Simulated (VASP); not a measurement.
# Li5B (B/Li(100)) in VASP: single point with PBE+D3(BJ)

Aim: the single point of Li5B (B/Li(100)) with PBE+D3(BJ).

Program: VASP 6.6.1. These are calculated values, not measurements. Logs are shortened: lines on timing, memory, paths and dates and some standing lists are left out, and cuts for length are marked.

## 1. The cell of the first run

The cell holds a slab with vacuum, 6 atoms: a = 3.490 Å, b = 3.490 Å, c = 25.713 Å, α = 90.00°, β = 90.00°, γ = 90.00°.

## 2. Single point, PBE+D3(BJ)

The input, INCAR:

```
ALGO = Normal ; DIPOL = 0.5 0.5 0.501
EDIFF = 1E-6 ; ENCUT = 520
GGA = PE ; IDIPOL = 3
ISIF = 2 ; ISMEAR = -1
IVDW = 12 ; LASPH = True
LCHARG = False ; LDIPOL = True
LREAL = False ; LWAVE = False
NBANDS = 18 ; NELM = 80
PREC = Accurate ; SIGMA = 0.1
```

The input, KPOINTS:

```
k-points
0
Gamma
  9 9 1
```

The input, POSCAR:

```
Li5B
1.0
    3.4900000000      0.0000000000      0.0000000000
    0.0000000000      3.4900000000      0.0000000000
    0.0000000000      0.0000000000     25.7132200435
Li B
5 1
Direct
    0.0000000000      0.0000000000      0.3500145056
    0.5000000000      0.5000000000      0.4178784291
    0.0000000000      0.0000000000      0.4761859815
    0.5000000000      0.5000000000      0.5431342001
    0.0000000000      0.0000000000      0.5855763730
    0.5000000000      0.0000000000      0.6319415705
```

Potentials or basis: VASP PAW PBE potentials, release 64 (Li_sv, B).

Run with:

```console
$ cat potpaw_PBE.64/Li_sv/POTCAR potpaw_PBE.64/B/POTCAR > POTCAR
$ mpirun -np 1 vasp_std > vasp.out
```

OUTCAR:

```text
EDIFF = 1E-6
   ENCUT = 520
   GGA = PE
   ISIF = 2
   ISMEAR = -1
   IVDW = 12
   LASPH = True
   LREAL = False
   NELM = 80
   PREC = Accurate
 IVDW          = 12

 ion  position               nearest neighbor table
   1  0.000  0.000  0.350-
   2  0.500  0.500  0.418-
   3  0.000  0.000  0.476-
   4  0.500  0.500  0.543-
   5  0.000  0.000  0.586-   6 2.11   6 2.11
   6  0.500  0.000  0.632-   5 2.11   5 2.11

  LATTYP: Found a simple tetragonal cell.
 ALAT       =     3.4900000000
 C/A-ratio  =     7.3676848262

  Lattice vectors:

 A1 = (   3.4900000000,   0.0000000000,   0.0000000000)
 A2 = (   0.0000000000,   3.4900000000,   0.0000000000)
 A3 = (   0.0000000000,   0.0000000000,  25.7132200435)

Analysis of symmetry for initial positions (statically):
=====================================================================
 Subroutine PRICEL returns:
 Original cell was already a primitive cell.

 Routine SETGRP: Setting up the symmetry group for a
 simple tetragonal supercell.

 Subroutine GETGRP returns: Found  4 space group operations
 (whereof  4 operations were pure point group operations)
 out of a pool of 16 trial point group operations.

The static configuration has the point symmetry C_2v.

Analysis of symmetry for dynamics (positions and initial velocities):
=====================================================================
 Subroutine PRICEL returns:
 Original cell was already a primitive cell.

 Routine SETGRP: Setting up the symmetry group for a
 simple tetragonal supercell.

 Subroutine GETGRP returns: Found  4 space group operations
 (whereof  4 operations were pure point group operations)
 out of a pool of 16 trial point group operations.

The dynamic configuration has the point symmetry C_2v.

 Subroutine INISYM returns: Found  4 space group operations
 (whereof  4 operations are pure point group operations),
 and found     1 'primitive' translations

----------------------------------------------------------------------------------------

                                     Primitive cell

  volume of cell :     313.1896

  direct lattice vectors                    reciprocal lattice vectors
     3.490000000  0.000000000  0.000000000     0.286532951  0.000000000  0.000000000
     0.000000000  3.490000000  0.000000000     0.000000000  0.286532951  0.000000000
     0.000000000  0.000000000 25.713220044     0.000000000  0.000000000  0.038890501

  length of vectors
     3.490000000  3.490000000 25.713220044     0.286532951  0.286532951  0.038890501

  position of ions in fractional coordinates (direct lattice)
     0.000000000  0.000000000  0.350014506
     0.500000000  0.500000000  0.417878429
     0.000000000  0.000000000  0.476185982
     0.500000000  0.500000000  0.543134200
     0.000000000  0.000000000  0.585576373
     0.500000000  0.000000000  0.631941570

  ion indices of the primitive-cell ions
   primitive index   ion index
                 1           1
                 2           2
                 3           3
                 4           4
                 5           5
                 6           6

----------------------------------------------------------------------------------------

 KPOINTS: k-points

Automatic generation of k-mesh.
 Grid dimensions read from file:
 generate k-points for:    9    9    1

 Generating k-lattice:

  Cartesian coordinates                     Fractional coordinates (reciprocal lattice)
     0.031836995  0.000000000  0.000000000     0.111111111  0.000000000  0.000000000
     0.000000000  0.031836995  0.000000000     0.000000000  0.111111111  0.000000000
     0.000000000  0.000000000  0.038890501     0.000000000  0.000000000  1.000000000

  Length of vectors
     0.031836995  0.031836995  0.038890501

  Shift w.r.t. Gamma in fractional coordinates (k-lattice)
     0.000000000  0.000000000  0.000000000

 Subroutine IBZKPT returns following result:
 ===========================================

 Found     25 irreducible k-points:

 Following reciprocal coordinates:
            Coordinates               Weight
  0.000000  0.000000  0.000000      1.000000
  0.111111  0.000000  0.000000      2.000000
  0.000000  0.111111  0.000000      2.000000
  0.222222  0.000000  0.000000      2.000000
  0.000000  0.222222  0.000000      2.000000
  0.333333  0.000000  0.000000      2.000000
[... 16 lines left out ...]
  0.444444  0.333333  0.000000      4.000000
 -0.333333  0.444444  0.000000      4.000000
   k-points           NKPTS =     25   k-points in BZ     NKDIM =     25   number of bands    NBANDS=     18
   number of dos      NEDOS =    301   number of ions     NIONS =      6
   total plane-waves  NPLWV = 150528
   dimension x,y,z NGX =    28 NGY =   28 NGZ =  192
   dimension x,y,z NGXF=    56 NGYF=   56 NGZF=  384
   ions per type =               5   1
   NGX,Y,Z   is equivalent  to a cutoff of  13.34, 13.34, 12.41 a.u.
   NGXF,Y,Z  is equivalent  to a cutoff of  26.68, 26.68, 24.83 a.u.
 SYSTEM =  unknown system
   PREC   = accura    normal or accurate (medium, high low for compatibility)
   ISTART =      0    job   : 0-new  1-cont  2-samecut
   ICHARG =      2    charge: 1-file 2-atom 10-const
   ISPIN  =      1    spin polarized calculation?
   LNONCOLLINEAR =      F non collinear calculations
   LSORBIT =      F    spin-orbit coupling
   LASPH  =      T    aspherical Exc in radial PAW
   ENCUT  =  520.0 eV  38.22 Ry    6.18 a.u.   6.49  6.49 47.81*2*pi/ulx,y,z
   NELM   =     80;   NELMIN=  2; NELMDL= -5     # of ELM steps
   EDIFF  = 0.1E-05   stopping-criterion for ELM
   LREAL  =      F    real-space projection
   EDIFFG = 0.1E-04   stopping-criterion for IOM
   NSW    =      0    number of steps for IOM
   IBRION =     -1    ionic relax: 0-MD 1-quasi-New 2-CG
   NFREE  =      0    steps in history (QN), initial steepest desc. (CG)
   ISIF   =      2    stress and relaxation
   ISYM   =      2    0-nonsym 1-usesym 2-fastsym
   POTIM  = 0.5000    time-step for ionic-motion
   TEBEG  =    0.0;   TEEND  =   0.0 temperature during run
   PSTRESS=    0.0 pullay stress
   NELECT =      18.0000    total number of electrons
   NUPDOWN=      -1.0000    fix difference up-down
   EMIN   =  10.00;   EMAX   =-10.00  energy-range for DOS
   EFERMI =   0.00;   METHOD = LEGACY
   ISMEAR =    -1;   SIGMA  =   0.10  broadening in eV -4-tet -1-fermi 0-gaus
   EFERMI_NEDOS =   21; number of points for ismear=-14 and -15
   IALGO  =     38    algorithm
   IMIX   =      4    mixing-type and parameters
     AMIX     =   0.40;   BMIX     =  1.00
     AMIX_MAG =   1.60;   BMIX_MAG =  1.00
  volume/ion in A,a.u.               =      52.20       352.25
  Fermi-wavevector in a.u.,A,eV,Ry     =   0.631776  1.193884  5.430644  0.399141
  Thomas-Fermi vector in A             =   1.694867
   LORBIT       =      0    0 simple, 1 ext, 2 COOP (PROOUT), +10 PAW based schemes
   GGA     = PE    functional components
   LHFCALC =     F    Hartree Fock is set to
   AEXX    =    0.0000 exact exchange contribution
   IVDW    =    12    specifies the selected vdW correction
   LEPSILON=     F    determine dielectric tensor
   LRPA    =     F    only Hartree local field effects (RPA)
 non-spin polarized calculation
  energy-cutoff  :      520.00
  volume of cell :      313.19
 maximum number of plane-waves:      8487
 NGX is ok and might be reduce to    28
   NGX = 13   NGY = 13   NGZ = 95

 number of electron      18.0000035 magnetization

 dipolmoment           0.000000      0.000000      0.159940 electrons x Angstroem

 Free energy of the ion-electron system (eV)
  ---------------------------------------------------
  ext. energy  EPLUGINS =         0.00000000
  ---------------------------------------------------
  free energy    TOTEN  =       -11.44302936 eV

  energy without entropy =      -11.33269682  energy(sigma->0) =      -11.38786309

 E-fermi :  -2.4486     XC(G=0):  -3.2506

 val. band max:       -2.4567203931   @ k =  -0.3333   0.4444   0.0000
 cond. band min:      -2.4463809788   @ k =   0.2222   0.2222   0.0000
 fundamental gap:      0.0103394143
 Fermi energy:        -2.4486271681

 k-point     1 :       0.0000    0.0000    0.0000
  band No.  band energies     occupation
      1     -49.7529      2.00000
      2     -48.9350      2.00000
      3     -48.8573      2.00000
      4     -48.6615      2.00000
      5     -48.0565      2.00000
      6      -8.6130      2.00000
[... 10 lines left out ...]
     17       3.0921      0.00000
     18       3.0939      0.00000

 k-point     2 :       0.1111    0.0000    0.0000
  band No.  band energies     occupation
      1     -49.7528      2.00000
      2     -48.9346      2.00000
      3     -48.8573      2.00000
      4     -48.6613      2.00000
      5     -48.0564      2.00000
      6      -8.5431      2.00000
[... 10 lines left out ...]
     17       2.7531      0.00000
     18       3.2326      0.00000

 k-point     3 :       0.0000    0.1111    0.0000
  band No.  band energies     occupation
      1     -49.7528      2.00000
      2     -48.9346      2.00000
      3     -48.8573      2.00000
      4     -48.6613      2.00000
      5     -48.0565      2.00000
      6      -8.5196      2.00000
[... 10 lines left out ...]
     17       2.7701      0.00000
     18       3.0734      0.00000

 k-point     4 :       0.2222    0.0000    0.0000
  band No.  band energies     occupation
      1     -49.7524      2.00000
      2     -48.9338      2.00000
      3     -48.8573      2.00000
      4     -48.6607      2.00000
      5     -48.0561      2.00000
      6      -8.3492      2.00000
[... 10 lines left out ...]
     17       2.6502      0.00000
     18       3.2090      0.00000

 k-point     5 :       0.0000    0.2222    0.0000
  band No.  band energies     occupation
      1     -49.7524      2.00000
      2     -48.9338      2.00000
      3     -48.8573      2.00000
      4     -48.6607      2.00000
      5     -48.0563      2.00000
      6      -8.2534      2.00000
[... 10 lines left out ...]
     17       2.5368      0.00000
     18       3.2668      0.00000

 k-point     6 :       0.3333    0.0000    0.0000
  band No.  band energies     occupation
      1     -49.7520      2.00000
      2     -48.9328      2.00000
      3     -48.8574      2.00000
      4     -48.6601      2.00000
      5     -48.0559      2.00000
      6      -8.0894      2.00000
[... 307 lines left out ...]
 k-point    21 :      -0.2222    0.4444    0.0000
  band No.  band energies     occupation
      1     -49.7512      2.00000
      2     -48.9316      2.00000
      3     -48.8569      2.00000
      4     -48.6591      2.00000
      5     -48.0554      2.00000
      6      -7.3463      2.00000
[... 10 lines left out ...]
     17       2.8503      0.00000
     18       2.9927      0.00000

 k-point    22 :       0.3333    0.3333    0.0000
  band No.  band energies     occupation
      1     -49.7511      2.00000
      2     -48.9315      2.00000
      3     -48.8567      2.00000
      4     -48.6589      2.00000
      5     -48.0550      2.00000
      6      -7.4311      2.00000
[... 10 lines left out ...]
     17       1.9910      0.00000
     18       3.2651      0.00000

 k-point    23 :       0.4444    0.3333    0.0000
  band No.  band energies     occupation
      1     -49.7508      2.00000
      2     -48.9311      2.00000
      3     -48.8565      2.00000
      4     -48.6586      2.00000
      5     -48.0547      2.00000
      6      -7.2682      2.00000
[... 10 lines left out ...]
     17       2.2857      0.00000
     18       2.3908      0.00000

 k-point    24 :      -0.3333    0.4444    0.0000
  band No.  band energies     occupation
      1     -49.7508      2.00000
      2     -48.9311      2.00000
      3     -48.8565      2.00000
      4     -48.6586      2.00000
      5     -48.0548      2.00000
      6      -7.1605      2.00000
[... 10 lines left out ...]
     17       2.2622      0.00000
     18       2.4836      0.00000

 [... further k-points ...]

------------------------ aborting loop because EDIFF is reached ----------------------------------------

 vacuum level on the upper side and lower side of the slab       (xc-potential included)         1.080        -1.169

 Edisp (eV)   -0.81194

 E8    (eV) :    -0.3431

  FORCE on cell =-STRESS in cart. coord.  units (eV):
  Direction    XX          YY          ZZ          XY          YZ          ZX
  --------------------------------------------------------------------------------------
  -------------------------------------------------------------------------------------
  Total      -0.44154    -2.10663    -0.19731     0.00000     0.00000     0.00000
  in kB      -2.25879   -10.77686    -1.00939     0.00000     0.00000     0.00000
  external pressure =       -4.68 kB  Pullay stress =        0.00 kB

 VOLUME and BASIS-vectors are now :
 -----------------------------------------------------------------------------
  energy-cutoff  :      520.00
  volume of cell :      313.19
      direct lattice vectors                 reciprocal lattice vectors
     3.490000000  0.000000000  0.000000000     0.286532951  0.000000000  0.000000000
     0.000000000  3.490000000  0.000000000     0.000000000  0.286532951  0.000000000
     0.000000000  0.000000000 25.713220044     0.000000000  0.000000000  0.038890501

 POSITION                                       TOTAL-FORCE (eV/Angst)
 -----------------------------------------------------------------------------------
      0.00000      0.00000      9.00000         0.000000      0.000000      0.052778
      1.74500      1.74500     10.74500         0.000000      0.000000     -0.049950
      0.00000      0.00000     12.24427         0.000000      0.000000     -0.002170
      1.74500      1.74500     13.96573         0.000000      0.000000      0.013234
      0.00000      0.00000     15.05705         0.000000      0.000000     -0.005484
      1.74500      0.00000     16.24925         0.000000      0.000000     -0.008408
 -----------------------------------------------------------------------------------
    total drift:                                0.000000      0.000000     -0.000611

  FREE ENERGIE OF THE ION-ELECTRON SYSTEM (eV)
  ---------------------------------------------------
  free  energy   TOTEN  =       -12.2549742517 eV

  energy  without entropy=      -12.1446417078  energy(sigma->0) =      -12.19980798

 vacuum level on the upper side and lower side of the slab         2.956         0.580
```

Run time: 2.9 min. Hardware: 1 thread of Intel Xeon Platinum 8559C (Emerald Rapids), shared host; peak memory 0.44 GiB.

Results:

| Item | Value |
| --- | --- |
| Free energy | -12.2550 eV |
| Largest force | 0.053 eV/Å |
| Band gap on the k mesh | zero (band 9 reaches -2.19 eV, above the bottom of band 10 at -2.75 eV) |
| Dispersion energy per atom | -0.135 eV |

Forces in eV/Å, atoms in the order of the input:
```
Li   0.000  0.000  0.053
Li   0.000  0.000 -0.050
Li   0.000  0.000 -0.002
Li   0.000  0.000  0.013
Li   0.000  0.000 -0.005
B    0.000  0.000 -0.008
```

Levels at points of the mesh, in eV from the Fermi level:
```csv
k point,band 7,band 8,band 9,band 10,band 11,band 12
"(0.00, 0.00, 0.00)",-3.20,-2.11,-0.62,0.53,1.58,2.18
```

Caveat: the cutoff is under 1.25 times the usual one of these potentials, so pressure, stress and relaxed cells hold a basis-set (Pulay) error.
